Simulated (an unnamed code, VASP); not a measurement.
## Cross-check of Mo2N between VASP and the unnamed code

Wanted: the spread between two codes on one cell, functional and k mesh. The cell is taken from a series of runs on this material, whose earlier steps may have relaxed, scaled, displaced or heated it; both programs get it as it stands.

Program: the unnamed code. Level of theory: plane waves, with VASP 6.6.1 beside it; PBE. Results are calculated unless marked as measured.

## 1. The starting structure

The cell holds 3 atoms: 1 N and 2 Mo. Cell: a = 2.829 Å, b = 2.829 Å, c = 28.600 Å, α = 90.0°, β = 90.0°, γ = 120.0°. Vacuum lies along c.

## 2. The unnamed code: zone-centre phonons, PBE

The unnamed code runs on its PAW soft_1 files.

Second derivatives magnify differences that forces hide, and they need a tight electronic threshold.

The input, input.yaml:

```yaml
crystal:
  lattice:
    - [2.8291568966, 0.0, 0.0]
    - [-1.4145784483, 2.4501217438, 0.0]
    - [0.0, 0.0, 28.6]
  atoms:
    - { symbol: "N", position: [0.0, 0.0, 0.3496503497] }
    - { symbol: Mo, position: [0.3333333333, 0.6666666667, 0.3971384818] }
    - { symbol: Mo, position: [0.6666666667, 0.3333333333, 0.3021622175] }
  periodic: [true, true, false]
kpoints:
  mp_grid: { grid: [18, 18, 1] }
hamiltonian:
  xc: pbe
  pseudopotentials: { kind: paw, paw: { folder: soft_1 } }
scf:
  occupations: { method: methfessel_paxton, width: 0.2 }
output:
  eigenvalues: true
phonons:
  method: dfpt
```

Run with:

```bash
> dft run input.yaml --threads 4 --pin off --max-ram 16384MiB --backend cpu --events-out ev --progress --plain --runs-dir out
```

Numbers of over 12 decimals in the logs are rounded to 6 here.

Log:

```text
Warning: crystal.symmetry: narrowed to the stabiliser of the run's FFT grids — unitary ops 12 → 6. A phonons.method: dfpt run fills in the rows of the dynamical matrix that it does not solve by its symmetry operations, which is exact only for operations that map its FFT grids onto themselves: filled in by any other, the frequencies could depend on the order in which like atoms are typed, or, by more than the grids' own error, on where the crystal sits among the grids' points. Excluded: 6 operations. The run can therefore solve more perturbations, solve them on more k-points, or both, and cost more. [rest of the remark cut]
Engine: dft, aarch64-unknown-linux-gnu
Pseudopotentials: kind: paw
Pseudopotential: N, paw, valence charge 5, recommended cutoff 420 eV (normal), soft_1/N.paw
Pseudopotential: Mo, paw, valence charge 14, recommended cutoff 420 eV (normal), soft_1/Mo.paw
Functional definition: PBE
  parameter kappa = 0.804
  parameter beta = 0.066725
  exchange = pbe_x(kappa = kappa, mu = beta*pi^2/3)
  correlation = pbe_c(beta = beta)
Crystal: 3 atoms, lattice volume = 198.249 Å³
Basis set: ecut = 420 eV, 3911 PW (Γ), exchange–correlation on 40×40×384 points (8 copies of the dense FFT grid, shifted against one another)
Bands: 21, of which v1, the nominal top of the filled ones, is band 17 counted from 1 (16 counted from 0)
Symmetry: 12 space group operations
k-points: 91 of 324 (irreducible under 2 space group operations, time reversal used)
Non-local potential: N, projectors of the file, l = 0: 2, l = 1: 2, l = 2: 1
Non-local potential: Mo, projectors of the file, l = 0: 3, l = 1: 2, l = 2: 2, l = 3: 1
PAW form: soft (Blöchl's): semilocal exchange-correlation on the pseudo side does not see the compensation charge
PAW one-centre angular grid: N, 110 points (default); XC on 64 Gauss nodes
PAW one-centre angular grid: Mo, 590 points (default); XC on 64 Gauss nodes
Initial density: superposition of atomic densities (neutral atoms: chi_scale 0, normalization atom)
Initial wavefunctions: pseudopotential atomic-orbital guess
Functional: x = pbe(κ = 0.804, μ = 0.219515), c = pbe(β = 0.066725)
SCF iter   1: F=—  HF=-10297.625528 eV  |F-HF|=—  |Δ(HF+E_count)|=         —  Δρ=7.65e-2  dr2=1.59e1  ethr=3.10e-3  ⟨swp⟩=12.5  Hψ=34191  notcnv=0
automatic band count: the SCF goes on with 25 bands, as 21 were too few: they end inside the smearing window of the response
preconditioner: auto → LDOS  [metal: Δε(μ)=0.036 eV  Ē_g=9.842 eV  σ=0.200 eV  W_gap=0.15  n_scr=18 (ndim 8)  ℏωp=10.9 eV  f_vac=0.734  D(μ)=2.14/eV (n_scr^D=12)  β→1.0]
SCF iter   2: F=—  HF=-10295.097066 eV  |F-HF|=—  |Δ(HF+E_count)|=    2.53e0  S|Δr|=    0.00e0  Δρ=5.57e-2  dr2=6.36e0  ethr=3.10e-3  ⟨swp⟩=5.3  Hψ=8019  notcnv=0  defer=178
SCF iter   3: F=—  HF=-10293.917492 eV  |F-HF|=—  |Δ(HF+E_count)|=    1.18e0  S|Δr|=    0.00e0  Δρ=7.94e-3  dr2=1.77e-1  ethr=3.10e-3  ⟨swp⟩=4.1  Hψ=6509  notcnv=0  defer=149
SCF iter   4: F=—  HF=-10293.892335 eV  |F-HF|=—  |Δ(HF+E_count)|=   2.52e-2  S|Δr|=    0.00e0  Δρ=1.65e-3  dr2=6.08e-3  ethr=5.35e-4  ⟨swp⟩=3.5  Hψ=5421  notcnv=0  defer=159
SCF iter   5: F=—  HF=-10293.890873 eV  |F-HF|=—  |Δ(HF+E_count)|=   1.46e-3  S|Δr|=    0.00e0  Δρ=5.92e-4  dr2=6.56e-4  ethr=1.84e-5  ⟨swp⟩=4.3  Hψ=5274  notcnv=0  defer=159
SCF iter   6: F=—  HF=-10293.890913 eV  |F-HF|=—  |Δ(HF+E_count)|=   4.03e-5  S|Δr|=    0.00e0  Δρ=1.68e-4  dr2=8.65e-5  ethr=1.99e-6  ⟨swp⟩=3.8  Hψ=4824  notcnv=0  defer=159
SCF iter   7: F=—  HF=-10293.890933 eV  |F-HF|=—  |Δ(HF+E_count)|=   1.97e-5  S|Δr|=    0.00e0  Δρ=4.22e-5  dr2=7.42e-6  ethr=2.62e-7  ⟨swp⟩=4.0  Hψ=4822  notcnv=0  defer=159
SCF iter   8: F=—  HF=-10293.890936 eV  |F-HF|=—  |Δ(HF+E_count)|=   3.35e-6  S|Δr|=    0.00e0  Δρ=1.34e-5  dr2=5.48e-7  ethr=2.25e-8  ⟨swp⟩=3.4  Hψ=3970  notcnv=0  defer=159
SCF iter   9: F=—  HF=-10293.891084 eV  |F-HF|=—  |Δ(HF+E_count)|=   1.48e-4  S|Δr|=    0.00e0  Δρ=5.20e-6  dr2=9.16e-8  ethr=1.66e-9  ⟨swp⟩=3.7  Hψ=4544  notcnv=0  defer=159
SCF iter  10: F=—  HF=-10293.891084 eV  |F-HF|=—  |Δ(HF+E_count)|=   1.46e-8  S|Δr|=    0.00e0  Δρ=1.34e-6  dr2=5.65e-9  ethr=2.78e-10  ⟨swp⟩=3.7  Hψ=4161  notcnv=0  defer=159
SCF iter  11: F=—  HF=-10293.891084 eV  |F-HF|=—  |Δ(HF+E_count)|=   3.35e-8  S|Δr|=    0.00e0  Δρ=5.76e-7  dr2=2.86e-10  ethr=1.71e-11  ⟨swp⟩=3.9  Hψ=4819  notcnv=0  defer=159
SCF iter  12: F=-10293.891084 eV  HF=-10293.891084 eV  |F-HF|=7.48e-10  |Δ(HF+E_count)|=   1.70e-9  S|Δr|=    0.00e0  Δρ=7.50e-8  dr2=6.44e-12  ethr=1.00e-12  ⟨swp⟩=23.5  Hψ=24319  notcnv=0
SCF 1 converged in 12 iterations: F = -10293.891084 eV  dr2 = 6.44e-12
  greatest PAW one-centre occupation: 0.999 electrons in one spin orbital (limit 2), on the Mo atom at site 2 (counted from 0), in its partial waves of l = 0
DFPT response loops at Γ: preconditioner auto → none (partly filled bands, converged f_vac=0.743); β = 0.50; Broyden in place of MSR1
SCF converged after 12 iterations
Stability not checked: this state was not tested for a lower state beside it, because cold or Methfessel-Paxton smearing, or corrected tetrahedra, fill the levels in a way that the test cannot read (fill_not_monotonic; see scf.lower_state_search)
Free energy (F): -10293.891084 eV
Harris-Foulkes:  -10293.891084 eV  (|F-HF|=7.48e-10)
Internal energy: -10293.888212 eV  (E = F + TS)
E sigma→0 (E₀):  -10293.890366 eV
Entropy (-TS):   -0.002872 eV (-0.957 meV/atom)
Fermi energy:    -5.001195 eV
--- Per-component energies (eV) ---
  E_band       = -927.811095
  E_kinetic    = 970.341354
  E_local      = -81590.449861  (includes V_loc(G=0)·N_el)
  E_nonlocal   = 333.038380
  E_hartree    = 40104.723564
  E_xc         = -409.024123
  E_vxc        = -510.965721  (∫ρ·V_xc dr)
  E_paw        = -6551.577450  (= ΣΔE_a)
  E_vpaw       = -339.223255  (= ΣTr[D̂ρ^β])
  E_aug_tail   = 0.000997  (compensation charges beyond the density's cutoff)
  E_ewald      = 36849.058927
  E_smearing   = -0.002872  (= −TS)
  E_closure    = -0.000000  (closes the sum)
  Σ components = -10293.891084   (vs F -10293.891084, Δ=0.00e0)
--- Band table (eV; the first three rows and the last of 91) ---
  k-point 0: bands = [... 13 lower, -6.2724, -6.2724, -6.0891, -5.8930, -5.2276, -4.5919, -4.5919, -4.3326, ... 4 higher]
  k-point 1: bands = [... 13 lower, -6.5192, -6.1757, -6.0206, -5.9626, -5.3186, -4.7260, -4.6997, -4.1672, ... 4 higher]
  k-point 2: bands = [... 13 lower, -6.9784, -6.2726, -5.9081, -5.8906, -5.2378, -4.8407, -4.7574, -3.9540, ... 4 higher]
  k-point 90: bands = [... 13 lower, -6.9030, -6.5727, -6.1556, -4.8766, -3.8128, -3.4040, -2.5011, -2.1283, ... 4 higher]
  ° read free of the cell's end (the report's vacuum.weakly_bound_levels)
--- Phonons (Γ-DFPT): 6 representative perturbations + reference, on 91 of 324 k-points (Σ response iterations 35) ---
  ASR residual: 4.713e-5 → 0.000e0 eV/Å²; symmetrization residual: 1.993e-5 eV/Å²
  The last average, over the group as it would stand without the narrowing to the FFT grids, took up to 4.236e-7 eV/Å² of the zone centre's force constants
  ASR residual per site (eV/Å²): 4.71e-5 2.20e-5 2.27e-5
  Γ frequencies (cm⁻¹): 0.00 0.00 0.00 123.63 123.63 177.60 216.69 216.69 607.80
  non-analytic LO–TO correction: not included (Born effective charges unavailable; polar crystals: no LO–TO splitting at Γ)
```

Elapsed: 98 s, on 4 threads of Arm Neoverse V1, shared host; peak memory 1.4 GiB.

(Continued in part 2 of 2.)

[Lines on the potential files, build, host, timing and source positions are cut from VASP's logs without a mark.]

[Logs are printed without paths, hosts, clocks, repeated set-up lines and the standing remarks that a program may print on its own settings, such as how far it seeks lower states.]

[Hosts, paths, dates, database ids (printed as entryN), source tags and the programs' standing remarks are cut or masked in the printed files.]

[VASP runs that did not converge can be left out without a line of their own.]
